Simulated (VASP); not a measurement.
Calculation: LDA (Ceperley-Alder, Perdew-Zunger), VASP's LDA PAW potentials (set 64) (plane waves; VASP).

VASP ran on this input.

### INCAR
```
SYSTEM = InAs
PREC = Accurate
ENCUT = 520
EDIFF = 1E-7
NELM = 100
ALGO = Normal
LREAL = .FALSE.
LASPH = .TRUE.
ISMEAR = -5
LMAXMIX = 4
LWAVE = .FALSE.
LCHARG = .TRUE.
LORBIT = 11
NEDOS = 601
ISIF = 2
```

KPOINTS:
```
Regular mesh
0
gamma
  12 12 12
0 0 0
```

File POSCAR:
```
InAs
3.0161630
  0.0000000000   1.0000001622   1.0000001622
  1.0000001622   0.0000000000   1.0000001622
  1.0000001622   1.0000001622   0.0000000000
In As
1 1
Cartesian
  0.0000000000   0.0000000000   0.0000000000
  0.5000000811   0.5000000811   0.5000000811
```

POTCAR, in this order: In_d As (LDA.64 set). Program: vasp_std.

What VASP printed:

File OSZICAR:
```
       N       E                     dE             d eps       ncg     rms          rms(c)
DAV:   1     0.114092075755E+03    0.11409E+03   -0.85740E+03  1872   0.150E+03
DAV:   2    -0.846660370148E+00   -0.11494E+03   -0.11224E+03  1937   0.328E+02
DAV:   3    -0.911336910414E+01   -0.82667E+01   -0.82185E+01  2462   0.918E+01
DAV:   4    -0.933626999457E+01   -0.22290E+00   -0.22278E+00  2167   0.170E+01
DAV:   5    -0.934591517960E+01   -0.96452E-02   -0.96448E-02  2697   0.313E+00    0.474E+00
DAV:   6    -0.907208913509E+01    0.27383E+00   -0.44702E-01  2798   0.129E+01    0.264E+00
DAV:   7    -0.903343955141E+01    0.38650E-01   -0.13710E-01  2578   0.362E+00    0.666E-01
DAV:   8    -0.902993657919E+01    0.35030E-02   -0.12403E-02  2404   0.163E+00    0.245E-01
DAV:   9    -0.902977349024E+01    0.16309E-03   -0.96315E-04  2322   0.394E-01    0.132E-01
DAV:  10    -0.902979937932E+01   -0.25889E-04   -0.11030E-04  2963   0.158E-01    0.806E-02
DAV:  11    -0.902980511591E+01   -0.57366E-05   -0.47667E-05  2792   0.141E-01    0.879E-02
DAV:  12    -0.902980069253E+01    0.44234E-05   -0.97171E-06  2169   0.407E-02    0.114E-02
DAV:  13    -0.902980070498E+01   -0.12451E-07   -0.10881E-06  2347   0.694E-03    0.765E-03
DAV:  14    -0.902980070507E+01   -0.87766E-10   -0.34148E-08  1116   0.314E-03
   1 F= -.90298007E+01 E0= -.90298007E+01  d E =0.000000E+00
```

OUTCAR:
```
------------------------ aborting loop because EDIFF is reached ----------------------------------------
  FORCE on cell =-STRESS in cart. coord.  units (eV):
  Direction    XX          YY          ZZ          XY          YZ          ZX
  --------------------------------------------------------------------------------------
  Total       -0.0130371     -0.0130371     -0.0130371      0.0000000      0.0000000     -0.0000000
  in kB       -0.3806240     -0.3806240     -0.3806240      0.0000000      0.0000000     -0.0000000
  external PRESSURE =      -0.3806240 kB  Pullay stress =       0.0000000 kB
  volume of cell :       54.88
      direct lattice vectors                 reciprocal lattice vectors
     0.000000000  3.016163489  3.016163489    -0.165773507  0.165773507  0.165773507
     3.016163489  0.000000000  3.016163489     0.165773507 -0.165773507  0.165773507
     3.016163489  3.016163489  0.000000000     0.165773507  0.165773507 -0.165773507
  FREE ENERGIE OF THE ION-ELECTRON SYSTEM (eV)
  ---------------------------------------------------
  free  energy   TOTEN  =        -9.0298007051 eV

  energy  without entropy=       -9.0298007051  energy(sigma->0) =       -9.02980071

 total charge

# of ion       s       p       d       tot
------------------------------------------
    1        0.865   0.751   9.886  11.502
    2        1.229   1.568   0.023   2.820
--------------------------------------------------
tot          2.093   2.319   9.909  14.321
```
(Selected blocks of OUTCAR.)

**OUTCAR**
```
 val. band max:        4.4119093485   @ k =   0.0000   0.0000   0.0000

 cond. band min:       4.4119095679   @ k =   0.0000   0.0000   0.0000


 Fermi energy:         4.4132461868

 k-point     1 :       0.0000    0.0000    0.0000
  band No.  band energies     occupation
      1      -9.9595      2.00000
      2      -9.9595      2.00000
      3      -9.9595      2.00000
      4      -9.8278      2.00000
      5      -9.8278      2.00000
      6      -7.5498      2.00000
      7       4.0547      2.00000
      8       4.4119      2.00000
      9       4.4119      2.00000
     10       4.4119      0.00000
     11       8.2384      0.00000
     12       8.2384      0.00000
     13       8.2384      0.00000

 k-point     2 :       0.0833    0.0000    0.0000
  band No.  band energies     occupation
      1      -9.9696      2.00000
      2      -9.9567      2.00000
      3      -9.9567      2.00000
      4      -9.8280      2.00000
      5      -9.8280      2.00000
      6      -7.4757      2.00000
      7       3.0604      2.00000
      8       4.3176      2.00000
      9       4.3176      2.00000
     10       5.1461     -0.00000
     11       8.2631      0.00000
     12       8.3760      0.00000
     13       8.3760      0.00000

 k-point     3 :       0.1667    0.0000    0.0000
  band No.  band energies     occupation
      1      -9.9961      2.00000
      2      -9.9493      2.00000
      3      -9.9493      2.00000
      4      -9.8279      2.00000
      5      -9.8279      2.00000
      6      -7.2615      2.00000
      7       1.8270      2.00000
      8       4.0893      2.00000
      9       4.0893      2.00000
     10       5.5489      0.00000
     11       8.6325      0.00000
     12       8.6895      0.00000
     13       8.6895      0.00000

 k-point     4 :       0.2500    0.0000    0.0000
  band No.  band energies     occupation
      1     -10.0300      2.00000
      2      -9.9403      2.00000
      3      -9.9403      2.00000
...
```

For a metal the tetrahedron method with Blöchl corrections gives inexact stress and forces. Unless said otherwise, spin-orbit coupling is left out, though it shifts the bands of the heavy elements here.

The compound is InAs in the zinc blende structure. It was relaxed first.
